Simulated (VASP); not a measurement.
Calculation: PBEsol GGA, VASP's PBE PAW potentials (set 64) (plane waves; VASP).

Input for VASP

File POSCAR:
```
Sn
1.0
  0.0000000000   3.2445000000   3.2445000000
  3.2445000000   0.0000000000   3.2445000000
  3.2445000000   3.2445000000   0.0000000000
Sn
2
Cart
  0.0000000000   0.0000000000   0.0000000000
  1.6222500000   1.6222500000   1.6222500000
```

KPOINTS:
```
K-points
0
G
6 6 6
0 0 0
```

### INCAR
```
! general
SYSTEM   =  Sn
PREC     =  Accurate
ENCUT    =  520
LREAL    =  F
LASPH    =  T

! electronic loop
EDIFF    =  1E-6
NELM     =  100
ALGO     =  Normal
LMAXMIX  =  4

! smearing
ISMEAR   =  0
SIGMA    =  0.05

! functional
GGA      =  PS

! ions
IBRION   =  2
NSW      =  60
ISIF     =  3
EDIFFG   =  -0.01

! output
LWAVE    =  F
LCHARG   =  F
```

POTCAR, in this order: Sn_d (PBE.64 set). Program: vasp_std.

Q: What will the output report for the number of irreducible k-points (NKPTS), largest plane-wave count, number of space-group operations, FFT grid (NGX, NGY, NGZ)?

A: 
```json
{
 "number of irreducible k-points (NKPTS)": "16",
 "largest_plane_wave_count": "1868",
 "number_of_space_group_operations": "48",
 "FFT grid (NGX, NGY, NGZ)": "36 × 36 × 36"
}
```

The compound is Sn in the diamond structure, grey tin, stable below 13 °C. This run relaxes it. Symmetry was kept, so distortions that lower it aren't found.
